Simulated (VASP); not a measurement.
# BaLu with r2SCAN: from relaxation to properties, part 3 of 4

What structure does BaLu take at this level, and what are its properties? The cell is invented: it takes the structure of a Materials Project entry for SbPb (space group 225 there), with all of its atoms replaced by other elements, volume scaled by an estimate. It may not be a known or stable phase.

VASP 6.6.1, plane waves and PAW; the level of theory is named at each step.

Still holding for the runs below: The data set Lu_3 holds the 4f electrons frozen in the core, so no f bands or f moments appear. This run has no spin polarisation. Its electron count is odd, so without a moment it is a metal by construction. The k-mesh is coarse for a metal.

So far. Step 4 (Second relaxation): It ends with forces that vanish by symmetry and a pressure of 0.01 GPa. The volume moved by under 0.01 %: the run met its threshold at the first step. Step 5 (Density, ELF and potential (r2SCAN)): In this run the pressure is 0.01 GPa, small enough to go on; single stress components reach 0.01 GPa. The relaxed cell has a = 7.203 Å (conventional setting).

**6. Bands along the symmetry lines (r2SCAN)**

Level of this step: r2SCAN, 4f electrons in the core; plane waves and PAW (Lu_3, Ba_sv); invented cell (VASP).

Levels along the symmetry lines show where the bands peak and cross; KPOINTS_OPT computes them in the converged potential.

File INCAR:

```
SYSTEM = BaLu
PREC = Accurate
ENCUT = 400
EDIFF = 1E-06
NELM = 100
ISMEAR = 0
SIGMA = 0.05
LREAL = .FALSE.
ALGO = Normal
METAGGA = R2SCAN
LASPH = .TRUE.
NBANDS = 21
LORBIT = 11
LWAVE = .FALSE.
LCHARG = .FALSE.
```

File POSCAR:

```
BaLu
1.0
    0.0000000000      3.6017022906      3.6017022906
    3.6017022906      0.0000000000      3.6017022906
    3.6017022906      3.6017022906      0.0000000000
Lu Ba
1 1
Direct
    0.5000000000      0.5000000000      0.5000000000
    0.0000000000      0.0000000000      0.0000000000
```

File KPOINTS:

```
Automatic mesh
0
Gamma
6 6 6
0 0 0
```

File KPOINTS_OPT:

```
Line mode
16
Line-mode
Reciprocal
  0.00000000   0.00000000   0.00000000 GAMMA
  0.50000000   0.00000000   0.50000000 X

  0.50000000   0.00000000   0.50000000 X
  0.50000000   0.25000000   0.75000000 W

  0.50000000   0.25000000   0.75000000 W
  0.37500000   0.37500000   0.75000000 K

  0.37500000   0.37500000   0.75000000 K
  0.00000000   0.00000000   0.00000000 GAMMA

  0.00000000   0.00000000   0.00000000 GAMMA
  0.50000000   0.50000000   0.50000000 L

  0.50000000   0.50000000   0.50000000 L
  0.62500000   0.25000000   0.62500000 U

  0.62500000   0.25000000   0.62500000 U
  0.50000000   0.25000000   0.75000000 W

  0.50000000   0.25000000   0.75000000 W
  0.50000000   0.50000000   0.50000000 L

  0.50000000   0.50000000   0.50000000 L
  0.37500000   0.37500000   0.75000000 K

  0.62500000   0.25000000   0.62500000 U
  0.50000000   0.00000000   0.50000000 X
```

The projector-augmented-wave data sets are Lu_3 and Ba_sv (PBE family, release 64).

Launch:

```console
mpirun -np 1 vasp_std
```

Log:

```text
[... set-up lines as in an earlier step ...]
 entering main loop
       N       E                     dE             d eps       ncg     rms          rms(c)
DAV:   1     0.337924815865E+02    0.33792E+02   -0.68634E+03  1018   0.713E+02
DAV:   2    -0.612610218544E+02   -0.95054E+02   -0.91283E+02  1128   0.318E+02
DAV:   3    -0.666008366588E+02   -0.53398E+01   -0.52660E+01  1198   0.591E+01
DAV:   4    -0.667059624796E+02   -0.10513E+00   -0.10484E+00   924   0.514E+00
DAV:   5    -0.667184459333E+02   -0.12483E-01   -0.12478E-01  1055   0.124E+00    0.120E+01
DAV:   6    -0.626360883638E+02    0.40824E+01   -0.20364E+00  1080   0.904E+00    0.676E+00
DAV:   7    -0.626520291136E+02   -0.15941E-01   -0.25699E-01  1200   0.450E+00    0.129E+00
DAV:   8    -0.626570225405E+02   -0.49934E-02   -0.18166E-02   966   0.741E-01    0.352E-01
DAV:   9    -0.626572685785E+02   -0.24604E-03   -0.43569E-03  1142   0.524E-01    0.154E-01
DAV:  10    -0.626573272483E+02   -0.58670E-04   -0.50722E-04   970   0.157E-01    0.114E-01
DAV:  11    -0.626573934547E+02   -0.66206E-04   -0.21755E-04  1102   0.930E-02    0.731E-03
DAV:  12    -0.626573952765E+02   -0.18218E-05   -0.22894E-05   929   0.216E-02    0.105E-02
DAV:  13    -0.626573958615E+02   -0.58505E-06   -0.21406E-06   743   0.121E-02
   1 F= -.62657396E+02 E0= -.62655093E+02  d E =-.460483E-02
 Start KPOINTS_OPT (optional k-point list driver)
k-point batch [1-16\160]
       N       E                     dE             ncg
DAV:   1    -0.311833487398E+04   -0.70960E+04     1013
DAV:   2    -0.462429987312E+04   -0.15060E+04     1123
DAV:   3    -0.470196916881E+04   -0.77669E+02     1182
DAV:   4    -0.470383121145E+04   -0.18620E+01     1004
DAV:   5    -0.470399153770E+04   -0.16033E+00     1014
DAV:   6    -0.470399756086E+04   -0.60232E-02     1060
DAV:   7    -0.470399767020E+04   -0.10933E-03      923
DAV:   8    -0.470399767358E+04   -0.33869E-05      940
DAV:   9    -0.470399767371E+04   -0.12378E-06      550
[...]
k-point batch [145-160\160]
       N       E                     dE             ncg
DAV:   1    -0.304340778189E+04   -0.10624E+05     1018
DAV:   2    -0.459727878683E+04   -0.15539E+04     1168
DAV:   3    -0.468207831241E+04   -0.84800E+02     1140
DAV:   4    -0.468385790437E+04   -0.17796E+01      963
DAV:   5    -0.468405597343E+04   -0.19807E+00     1058
DAV:   6    -0.468406241030E+04   -0.64369E-02      997
DAV:   7    -0.468406251553E+04   -0.10523E-03     1082
DAV:   8    -0.468406251851E+04   -0.29884E-05      829
DAV:   9    -0.468406251858E+04   -0.67803E-07      526
```

The job ended after 4.2 min (1 MPI rank of Intel Xeon 6975P-C (Granite Rapids), shared host; peak memory 0.22 GiB).

From OUTCAR (step 6):

```text
   k-points           NKPTS =     16   k-points in BZ     NKDIM =     16   number of bands    NBANDS=     21

   NELECT =      19.0000    total number of electrons

 E-fermi :   1.9781

 k-point     1 :       0.0000    0.0000    0.0000
  band No.  band energies     occupation
    ...
      9       1.6371      2.00000
     10       1.6371      2.00000
     11       1.6371      2.00000
     12       1.8736      1.99689
     13       1.8736      1.99689
     14       6.9220      0.00000
     15       7.2397      0.00000
     16       7.2397      0.00000
     17       7.2397      0.00000
     18       7.7493      0.00000
    ...

  Total        0.0025573      0.0025573      0.0025573     -0.0000000     -0.0000000      0.0000000
  in kB        0.0438461      0.0438461      0.0438461     -0.0000000     -0.0000000      0.0000000
  external PRESSURE =       0.0438461 kB  Pullay stress =       0.0000000 kB

  FREE ENERGIE OF THE ION-ELECTRON SYSTEM (eV)
  ---------------------------------------------------
  free  energy   TOTEN  =       -62.6573958615 eV

  energy  without entropy=      -62.6527910343  energy(sigma->0) =      -62.65509345

[... 9 parts as in an earlier step ...]

[... 8 further parts left out ...]
```

Spin-orbit coupling is off here; it can split and shift levels that hold much weight on Lu and Ba by tenths of an eV or more.

Numbers from this step:

```
bands    : 21
pressure : 0.004385 GPa
```

The electronic bands at the labelled points (eV, zero at the Fermi level; # counts the bands kept in this run):

```
          point     #1     #2     #3     #4     #5     #6    #7
              Γ  -4.27  -0.34  -0.34  -0.34  -0.10  -0.10  4.94
0.53 of the way  -3.18  -1.06   0.23   0.47   0.76   0.76  1.82
              X  -2.30  -1.49   0.25   0.54   0.66   2.05  2.05
0.53 of the way  -2.02  -1.25  -0.10   0.47   0.79   2.06  2.22
              W  -1.76  -0.71  -0.71   0.28   1.36   1.55  2.07
0.53 of the way  -1.82  -1.03  -0.36   0.36   1.06   1.85  2.02
              K  -1.85  -1.14  -0.20   0.41   0.95   1.68  2.41
0.47 of the way  -2.95  -0.64   0.22   0.38   0.65   0.80  1.89
              Γ  -4.27  -0.34  -0.34  -0.34  -0.10  -0.10  4.94
0.47 of the way  -3.53  -0.54   0.11   0.11   0.30   0.30  2.97
              L  -1.71  -1.39   1.12   1.12   1.13   1.13  1.25
0.47 of the way  -1.72  -1.18   0.02   0.84   1.10   1.44  1.92
              U  -1.85  -1.14  -0.20   0.41   0.95   1.68  2.41
0.47 of the way  -1.82  -1.03  -0.36   0.36   1.06   1.85  2.02
              W  -1.76  -0.71  -0.71   0.28   1.36   1.55  2.07
0.53 of the way  -1.72  -1.12  -0.13   0.73   1.34   1.37  1.77
              L  -1.71  -1.39   1.12   1.12   1.13   1.13  1.25
0.53 of the way  -1.72  -1.13  -0.10   0.77   1.11   1.47  1.94
              K  -1.85  -1.14  -0.20   0.41   0.95   1.68  2.41
      jump to U  -1.85  -1.14  -0.20   0.41   0.95   1.68  2.41
0.47 of the way  -2.14  -1.37   0.08   0.56   0.66   1.95  2.22
              X  -2.30  -1.49   0.25   0.54   0.66   2.05  2.05
```

Of the projections kept (Lu, Ba), the largest for each band there, as a share of the weight inside these atoms' spheres; weight between the spheres isn't counted:

```
point       #1       #2       #3       #4       #5       #6       #7
    Γ  Lu 0.81  Lu 0.72  Lu 0.72  Lu 0.72  Lu 0.69  Lu 0.69        -
    X  Lu 0.74  Lu 0.68  Lu 0.72  Lu 0.72  Lu 0.84  Lu 0.99  Lu 0.99
    W  Lu 0.73  Lu 0.69  Lu 0.69  Lu 0.85  Lu 0.55  Lu 0.90  Lu 1.00
    K  Lu 0.74  Lu 0.67  Lu 0.71  Lu 0.85  Lu 0.71  Lu 0.94  Lu 0.86
    Γ  Lu 0.81  Lu 0.72  Lu 0.72  Lu 0.72  Lu 0.69  Lu 0.69        -
    L  Lu 0.80  Lu 0.60  Ba 0.59  Ba 0.59  Lu 0.97  Lu 0.97  Lu 1.00
```

There is no gap at this level.

**7. Total and projected DOS (r2SCAN)**

A density of states needs more k-points than a total energy, and tetrahedra (ISMEAR = -5) or a smearing that fits the mesh; LORBIT projects the states on the PAW spheres. The mesh is finer than in the run before.

INCAR: that of step 6 with these lines changed.

```diff
@@ -5,3 +5,3 @@
 NELM = 100
-ISMEAR = 0
+ISMEAR = -5
 SIGMA = 0.05
@@ -15 +15,2 @@
 LCHARG = .FALSE.
+NEDOS = 2001
```

POSCAR is that of step 6.

File KPOINTS:

```
Automatic mesh
0
Gamma
8 8 8
0 0 0
```

Launch:

```console
mpirun -np 1 vasp_std
```

Log:

```text
[... set-up lines as in an earlier step ...]
 entering main loop
       N       E                     dE             d eps       ncg     rms          rms(c)
DAV:   1     0.325990087512E+02    0.32599E+02   -0.67604E+03  1832   0.720E+02
DAV:   2    -0.612107991978E+02   -0.93810E+02   -0.89638E+02  2124   0.304E+02
DAV:   3    -0.665932975315E+02   -0.53825E+01   -0.53300E+01  2124   0.609E+01
DAV:   4    -0.667179030356E+02   -0.12461E+00   -0.12435E+00  1737   0.540E+00
DAV:   5    -0.667295704076E+02   -0.11667E-01   -0.11655E-01  1928   0.116E+00    0.118E+01
DAV:   6    -0.626481391309E+02    0.40814E+01   -0.20300E+00  1988   0.907E+00    0.661E+00
DAV:   7    -0.626659007057E+02   -0.17762E-01   -0.25233E-01  2156   0.441E+00    0.141E+00
DAV:   8    -0.626708268430E+02   -0.49261E-02   -0.18109E-02  1707   0.751E-01    0.298E-01
DAV:   9    -0.626707127770E+02    0.11407E-03   -0.42201E-03  2060   0.513E-01    0.123E-01
DAV:  10    -0.626708614704E+02   -0.14869E-03   -0.52639E-04  1878   0.167E-01    0.735E-02
DAV:  11    -0.626708496889E+02    0.11782E-04   -0.17803E-04  1852   0.978E-02    0.685E-03
DAV:  12    -0.626708487298E+02    0.95912E-06   -0.33142E-05  1818   0.269E-02    0.129E-02
DAV:  13    -0.626708526083E+02   -0.38785E-05   -0.21509E-06  1551   0.127E-02    0.209E-03
DAV:  14    -0.626708536395E+02   -0.10312E-05   -0.23375E-07   864   0.636E-03    0.405E-04
DAV:  15    -0.626708534799E+02    0.15958E-06   -0.68490E-08   884   0.416E-03
   1 F= -.62670853E+02 E0= -.62670853E+02  d E =0.000000E+00
 -----------------------------------------------------------------------------
|                                                                             |
|           W    W    AA    RRRRR   N    N  II  N    N   GGGG   !!!           |
|           W    W   A  A   R    R  NN   N  II  NN   N  G    G  !!!           |
|           W    W  A    A  R    R  N N  N  II  N N  N  G       !!!           |
|           W WW W  AAAAAA  RRRRR   N  N N  II  N  N N  G  GGG   !            |
|           WW  WW  A    A  R   R   N   NN  II  N   NN  G    G                |
|           W    W  A    A  R    R  N    N  II  N    N   GGGG   !!!           |
|                                                                             |
|     Tetrahedron method does not include variations of the Fermi             |
|     occupations, so forces and stress will be inaccurate. We suggest        |
|     using a different smearing scheme ISMEAR = 1 or 2 for metals in         |
|     relaxations.                                                            |
|                                                                             |
 -----------------------------------------------------------------------------
```

Elapsed: 82 s, on 1 MPI rank; peak memory 0.23 GiB.

OUTCAR, selected parts (step 7):

```text
   k-points           NKPTS =     29   k-points in BZ     NKDIM =     29   number of bands    NBANDS=     21

   NELECT =      19.0000    total number of electrons

 E-fermi :   1.9904

 k-point     1 :       0.0000    0.0000    0.0000
  band No.  band energies     occupation
    ...
      9       1.6392      2.00000
     10       1.6392      2.00000
     11       1.6392      2.00000
     12       1.8770      2.20316
     13       1.8770      2.81361
     14       6.9215      0.00000
     15       7.2411      0.00000
     16       7.2411      0.00000
     17       7.2412      0.00000
     18       7.7507      0.00000
    ...

  Total       -0.0545406     -0.0545406     -0.0545406     -0.0000000     -0.0000000      0.0000000
  in kB       -0.9351414     -0.9351414     -0.9351414     -0.0000000     -0.0000000      0.0000000
  external PRESSURE =      -0.9351414 kB  Pullay stress =       0.0000000 kB

  FREE ENERGIE OF THE ION-ELECTRON SYSTEM (eV)
  ---------------------------------------------------
  free  energy   TOTEN  =       -62.6708534799 eV

  energy  without entropy=      -62.6708534799  energy(sigma->0) =      -62.67085348

[... 7 parts as in an earlier step ...]

[... 10 further parts left out ...]
```

With tetrahedra the forces and stress of a metal are not exact derivatives of the energy.

This step gave:

* SCF cycles: 15
* irreducible k-points: 29
* free energy (TOTEN): -62.6709 eV
* Fermi energy: 1.990 eV
* pressure: -0.09351 GPa
* DOS at the Fermi level, one point of the energy grid: 3.384 states/eV/cell

The density of states has structure finer than the step of the table below, so its rows give means over 0.5 eV, whole bins alone (the curve runs from -12.0 to 6.90 eV). Peaks (eV: height): total 0.58: 6.85, 1.79: 7.84, 2.09: 6.10, 4.30: 6.70; Lu d 0.58: 3.10, 1.79: 4.81, 2.09: 3.36, 2.71: 2.11; Ba d 0.26: 0.847, 4.30: 3.28, 4.63: 2.57, 4.98: 1.89; Lu p 0.26: 0.420, 0.98: 0.339, 2.09: 0.467, 2.71: 0.898; Lu s -1.82: 1.16, 1.79: 0.201.

States under -12.0 eV and over 6.9 eV are left out. The density of states by energy, zero at the Fermi level; means over each step; values in states/eV/cell:

```
energy (eV)   total     Lu d     Ba d     Lu p     Lu s
       -4.5  1.9e-4        0        0        0   4.9e-5
       -4.0   0.138   1.3e-4   9.2e-5  0.00130   0.0338
       -3.5   0.331  0.00122  0.00148  0.00609   0.0806
       -3.0   0.532  0.00450  0.00688   0.0132    0.131
       -2.5   0.914   0.0131   0.0312   0.0213    0.244
       -2.0    1.94   0.0377    0.117   0.0264    0.587
       -1.5   0.299   0.0742   0.0363  0.00592  0.00205
       -1.0    3.03    0.592    0.316    0.198   0.0282
       -0.5    1.48    0.303    0.170    0.112   0.0264
        0.0    3.20    0.723    0.485    0.307   0.0768
        0.5    5.27     2.16    0.623    0.241   0.0379
        1.0    4.48     1.87    0.560    0.306   0.0104
        1.5    2.63     1.45    0.153    0.125   0.0302
        2.0    4.37     2.45    0.218    0.294   0.0788
        2.5    3.05     1.19    0.282    0.493   0.0433
        3.0    2.74    0.929    0.328    0.508   0.0240
        3.5   0.902    0.330    0.140    0.164  0.00777
        4.0    2.22    0.339    0.964    0.146  0.00471
        4.5    4.86    0.793     2.20    0.225  0.00738
        5.0    3.32    0.660     1.26    0.264   0.0108
        5.5    1.58    0.199    0.515    0.282   0.0142
        6.0   0.708   0.0553    0.172    0.197   0.0103
        6.5   0.243   0.0132   0.0563   0.0408  0.00290
```

The finer mesh and the other smearing move the Fermi level by +0.01 eV from the 6×6×6 run, a small shift, which tests the Fermi level alone. Of the states within 0.3 eV of the Fermi level, the largest shares in the PAW spheres are Lu d 23 %, Ba d 15 % and Lu p 10 %. The rest lies in smaller channels or between the spheres.

(Continued in part 4 of 4.)

[Lines on the potential files, build, host, timing and source positions are cut from VASP's logs without a mark.]

[Logs are printed without paths, hosts, clocks, repeated set-up lines and the standing remarks that a program may print on its own settings, such as how far it seeks lower states.]

[Hosts, paths, dates, database ids (printed as entryN), source tags and the programs' standing remarks are cut or masked in the printed files.]

[A measured line is paired with the nearest computed mode of its activity, which favours agreement.]

[In band tables of VASP the shares of atoms and orbitals are scaled to a sum of 1 inside the atoms' spheres.]
